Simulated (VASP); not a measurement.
Level of theory: LDA (Ceperley-Alder, Perdew-Zunger), VASP's LDA PAW potentials (set 64) (plane waves; VASP 6.6.1).

VASP ran on this input.

File POSCAR:
```
Cu3Au
1
    3.5361962365     0.0000000000     0.0000000000
    0.0000000000     3.5361962365     0.0000000000
    0.0000000000     0.0000000000     3.5361962365
Cu Au
3 1
Direct
  0.0000000000   0.5000000000   0.5000000000
  0.5000000000   0.0000000000   0.5000000000
  0.5000000000   0.5000000000   0.0000000000
  0.0000000000   0.0000000000   0.0000000000
```

### INCAR
```
! general
SYSTEM  = Cu3Au
PREC    = Accurate
ENCUT   = 500
LREAL   = .False.
LASPH   = .True.

! electronic loop
EDIFF   = 1E-6
NELM    = 100
ALGO    = Normal
LMAXMIX = 6

! smearing
ISMEAR  = 1
SIGMA   = 0.1

! ions
IBRION  = 2
NSW     = 40
ISIF    = 3
EDIFFG  = -0.02
PSTRESS = 450

! output
LWAVE   = .False.
LCHARG  = .False.
```

KPOINTS:
```
Automatic mesh
0
Gamma
9 9 9
0 0 0
```

POTCAR, in this order: Cu Au (LDA.64 set). Program: vasp_std.

Output

File OSZICAR:
```
       N       E                     dE             d eps       ncg     rms          rms(c)
DAV:   1     0.345099563995E+03    0.34510E+03   -0.20380E+04  2004   0.284E+03
DAV:   2     0.100415143118E+02   -0.33506E+03   -0.32550E+03  1820   0.445E+02
DAV:   3    -0.204915710995E+02   -0.30533E+02   -0.29417E+02  2066   0.180E+02
DAV:   4    -0.213565166678E+02   -0.86495E+00   -0.86027E+00  2514   0.350E+01
DAV:   5    -0.213702398497E+02   -0.13723E-01   -0.13719E-01  2726   0.333E+00    0.206E+01
DAV:   6    -0.191913070464E+02    0.21789E+01   -0.23768E+01  1988   0.118E+02    0.741E+00
DAV:   7    -0.184143417669E+02    0.77697E+00   -0.64927E+00  2220   0.850E+01    0.724E+00
DAV:   8    -0.183313584472E+02    0.82983E-01   -0.43453E-01  2742   0.125E+01    0.402E+00
DAV:   9    -0.183125600469E+02    0.18798E-01   -0.25277E-01  2854   0.128E+01    0.173E+00
DAV:  10    -0.182961990051E+02    0.16361E-01   -0.93443E-02  2944   0.810E+00    0.205E-01
DAV:  11    -0.182965813601E+02   -0.38235E-03   -0.62129E-03  2604   0.950E-01    0.163E-01
DAV:  12    -0.182964745632E+02    0.10680E-03   -0.49241E-04  2888   0.347E-01    0.188E-02
DAV:  13    -0.182964760043E+02   -0.14411E-05   -0.53766E-05  2076   0.853E-02    0.126E-02
DAV:  14    -0.182964763026E+02   -0.29827E-06   -0.16442E-06  1118   0.345E-02
   1 F= -.58767792E+01 E0= -.58764200E+01  d E =-.587678E+01
       N       E                     dE             d eps       ncg     rms          rms(c)
DAV:   1    -0.328568743941E+02   -0.14560E+02   -0.27483E+02  1914   0.301E+02    0.381E+01
DAV:   2    -0.208110356611E+02    0.12046E+02   -0.12389E+02  1932   0.292E+02    0.124E+01
DAV:   3    -0.162383241492E+02    0.45727E+01   -0.27795E+01  2266   0.174E+02    0.637E+00
DAV:   4    -0.160491796572E+02    0.18914E+00   -0.18531E+00  2734   0.172E+01    0.374E+00
DAV:   5    -0.159168217246E+02    0.13236E+00   -0.59818E-01  2938   0.207E+01    0.221E+00
DAV:   6    -0.158986548150E+02    0.18167E-01   -0.69230E-02  2826   0.584E+00    0.128E+00
DAV:   7    -0.158911130045E+02    0.75418E-02   -0.54104E-02  2956   0.542E+00    0.107E-01
DAV:   8    -0.158911342401E+02   -0.21236E-04   -0.44788E-03  2730   0.107E+00    0.932E-02
DAV:   9    -0.158911452872E+02   -0.11047E-04   -0.10998E-04  2600   0.284E-01    0.202E-02
DAV:  10    -0.158911416436E+02    0.36437E-05   -0.14388E-05  2652   0.995E-02    0.934E-03
DAV:  11    -0.158911401246E+02    0.15189E-05   -0.68403E-06  2266   0.340E-02    0.470E-03
DAV:  12    -0.158911401790E+02   -0.54311E-07   -0.75805E-07  1138   0.104E-02
   2 F= -.52452827E+01 E0= -.52454342E+01  d E =0.631496E+00
       N       E                     dE             d eps       ncg     rms          rms(c)
DAV:   1    -0.263076630998E+02   -0.10417E+02   -0.17467E+02  1990   0.288E+02    0.217E+01
DAV:   2    -0.190847056897E+02    0.72230E+01   -0.42312E+01  1910   0.182E+02    0.447E+00
DAV:   3    -0.182127250066E+02    0.87198E+00   -0.61330E+00  2168   0.703E+01    0.623E+00
DAV:   4    -0.179965455615E+02    0.21618E+00   -0.41205E-01  2778   0.170E+01    0.396E+00
DAV:   5    -0.179113342601E+02    0.85211E-01   -0.24533E-01  3088   0.118E+01    0.180E+00
DAV:   6    -0.178960874236E+02    0.15247E-01   -0.57200E-02  2784   0.445E+00    0.317E-01
DAV:   7    -0.178962465129E+02   -0.15909E-03   -0.10217E-02  2778   0.155E+00    0.121E-01
DAV:   8    -0.178961121743E+02    0.13434E-03   -0.12799E-03  2736   0.772E-01    0.235E-02
DAV:   9    -0.178961095203E+02    0.26540E-05   -0.52192E-05  2766   0.180E-01    0.357E-03
DAV:  10    -0.178961099320E+02   -0.41170E-06   -0.32836E-06  1386   0.459E-02
   3 F= -.59666008E+01 E0= -.59657526E+01  d E =-.898216E-01
       N       E                     dE             d eps       ncg     rms          rms(c)
DAV:   1    -0.178768992062E+02    0.19210E-01   -0.42752E-02  1970   0.413E+00    0.411E-01
DAV:   2    -0.178750554508E+02    0.18438E-02   -0.17428E-02  1914   0.351E+00    0.141E-01
DAV:   3    -0.178744589151E+02    0.59654E-03   -0.35737E-03  2020   0.190E+00    0.844E-02
DAV:   4    -0.178744103762E+02    0.48539E-04   -0.17186E-04  2778   0.232E-01    0.631E-02
DAV:   5    -0.178743858104E+02    0.24566E-04   -0.60805E-05  2940   0.205E-01    0.131E-02
DAV:   6    -0.178743824861E+02    0.33243E-05   -0.86240E-06  2410   0.386E-02    0.827E-03
DAV:   7    -0.178743819332E+02    0.55287E-06   -0.16654E-06  1092   0.356E-02
   4 F= -.59667722E+01 E0= -.59659148E+01  d E =-.899930E-01
```

**OUTCAR**
```
------------------------ aborting loop because EDIFF is reached ----------------------------------------
  FORCE on cell =-STRESS in cart. coord.  units (eV):
  Direction    XX          YY          ZZ          XY          YZ          ZX
  --------------------------------------------------------------------------------------
  Total       11.8836694     11.8836694     11.8836694     -0.0000000      0.0000000      0.0000000
  in kB      449.0952703    449.0952703    449.0952703     -0.0000000      0.0000000      0.0000000
  external PRESSURE =      -0.9047297 kB  Pullay stress =     450.0000000 kB
  volume of cell :       42.40
      direct lattice vectors                 reciprocal lattice vectors
     3.486911200 -0.000000000 -0.000000000     0.286786770  0.000000000  0.000000000
    -0.000000000  3.486911200 -0.000000000     0.000000000  0.286786770  0.000000000
    -0.000000000 -0.000000000  3.486911200     0.000000000  0.000000000  0.286786770
  FREE ENERGIE OF THE ION-ELECTRON SYSTEM (eV)
  ---------------------------------------------------
  free  energy   TOTEN  =       -17.8743819332 eV

  energy  without entropy=      -17.8718097530  energy(sigma->0) =      -17.87352454
  enthalpy is  TOTEN    =        -5.9667721656 eV   P V=       11.9076097676

 reached required accuracy - stopping structural energy minimisation
```
(Selected blocks of OUTCAR.)

**CONTCAR**
```
Cu3Au
   1.00000000000000
     3.4869111995047906   -0.0000000000000000   -0.0000000000000000
    -0.0000000000000000    3.4869111995047901   -0.0000000000000000
    -0.0000000000000000   -0.0000000000000000    3.4869111995047901
  Cu              Au
     3     1
Direct
     0.0000000000000000    0.5000000000000000    0.5000000000000000
     0.5000000000000000    0.0000000000000000    0.5000000000000000
     0.5000000000000000    0.5000000000000000    0.0000000000000000
     0.0000000000000000    0.0000000000000000    0.0000000000000000
```

Energy and stress use the plane-wave basis of the starting cell.

The compound is Cu3Au in the L1_2 structure. This run relaxes it under an external pressure of 45 GPa. Symmetry was kept, so distortions that lower it aren't found.
